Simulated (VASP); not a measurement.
A convergence study with VASP on GaN (zinc blende): a few settings are varied, all else stays as given below, so the limit is that of these other settings.

```
CELL_PARAMETERS angstrom
      0.00000     2.26000     2.26000
      2.26000     0.00000     2.26000
      2.26000     2.26000     0.00000
ATOMIC_POSITIONS crystal
  Ga 0.00000 0.00000 0.00000
  N  0.25000 0.25000 0.25000
```

The numbers are results of PBEsol GGA, VASP's PBE PAW potentials (set 64) (plane waves; VASP), not measurements. The last row used: 700 eV cut-off, 17×17×17 Γ-centred mesh, second-order Methfessel-Paxton smearing of 0.40 eV, potentials Ga_d N.

Gaps are read on the run's mesh. Every mesh here holds Γ, where both band edges of zinc-blende GaN lie.

| setting | E (eV/atom) | pressure (GPa) | gap on the mesh (eV) | irreducible k-points |
|---|---|---|---|---|
| ISMEAR = -1, SIGMA = 0.01, 5×5×5 mesh | -6.5541 | -3.09 | 1.622 | 10 |
| ISMEAR = -1, SIGMA = 0.1, 5×5×5 mesh | -6.5541 | -3.09 | 1.622 | 10 |
| ISMEAR = 0, SIGMA = 0.01, 5×5×5 mesh | -6.5541 | -3.09 | 1.622 | 10 |
| ISMEAR = 0, SIGMA = 0.2, 5×5×5 mesh | -6.5541 | -3.09 | 1.622 | 10 |
| ISMEAR = 1, SIGMA = 0.05, 5×5×5 mesh | -6.5541 | -3.09 | 1.622 | 10 |
| ISMEAR = 1, SIGMA = 0.2, 5×5×5 mesh | -6.5540 | -3.09 | 1.622 | 10 |
| ISMEAR = 2, SIGMA = 0.05, 5×5×5 mesh | -6.5541 | -3.09 | 1.622 | 10 |
| ISMEAR = 2, SIGMA = 0.2, 5×5×5 mesh | -6.5540 | -3.08 | 1.622 | 10 |
| ISMEAR = -1, SIGMA = 0.01, 11×11×11 mesh | -6.5626 | -3.00 | 1.629 | 56 |
| ISMEAR = -1, SIGMA = 0.2, 11×11×11 mesh | -6.5625 | -3.01 | 1.629 | 56 |
| ISMEAR = 0, SIGMA = 0.01, 11×11×11 mesh | -6.5626 | -3.02 | 1.629 | 56 |
| ISMEAR = 0, SIGMA = 0.4, 11×11×11 mesh | -6.5626 | -3.02 | 1.629 | 56 |
| ISMEAR = 1, SIGMA = 0.05, 11×11×11 mesh | -6.5626 | -3.00 | 1.629 | 56 |
| ISMEAR = 1, SIGMA = 0.4, 11×11×11 mesh | -6.5625 | -3.02 | 1.629 | 56 |
| ISMEAR = 2, SIGMA = 0.05, 11×11×11 mesh | -6.5626 | -3.02 | 1.629 | 56 |
| ISMEAR = 2, SIGMA = 0.4, 11×11×11 mesh | -6.5625 | -3.00 | 1.629 | 56 |
| ISMEAR = -1, SIGMA = 0.05, 17×17×17 mesh | -6.5626 | -3.00 | 1.629 | 165 |
| ISMEAR = -1, SIGMA = 0.2, 17×17×17 mesh | -6.5625 | -2.99 | 1.629 | 165 |
| ISMEAR = 0, SIGMA = 0.1, 17×17×17 mesh | -6.5626 | -3.00 | 1.629 | 165 |
| ISMEAR = 0, SIGMA = 0.4, 17×17×17 mesh | -6.5626 | -3.00 | 1.629 | 165 |
| ISMEAR = 1, SIGMA = 0.1, 17×17×17 mesh | -6.5626 | -3.00 | 1.629 | 165 |
| ISMEAR = 1, SIGMA = 0.4, 17×17×17 mesh | -6.5625 | -3.02 | 1.629 | 165 |
| ISMEAR = 2, SIGMA = 0.1, 17×17×17 mesh | -6.5626 | -3.00 | 1.629 | 165 |
| ISMEAR = 2, SIGMA = 0.4, 17×17×17 mesh | -6.5625 | -3.00 | 1.629 | 165 |

The smearing hardly matters in this gapped crystal, while going from the 5×5×5 to the 11×11×11 mesh does. Differences of a few hundredths of a GPa between smearings on one mesh are numerical scatter.

Left out are rungs that failed or repeat a setting and relaxations that didn't move; long series are thinned to 24 rows.

The compound is GaN in the zinc blende structure, a metastable form; wurtzite is the usual one. The cell was not relaxed at this level.
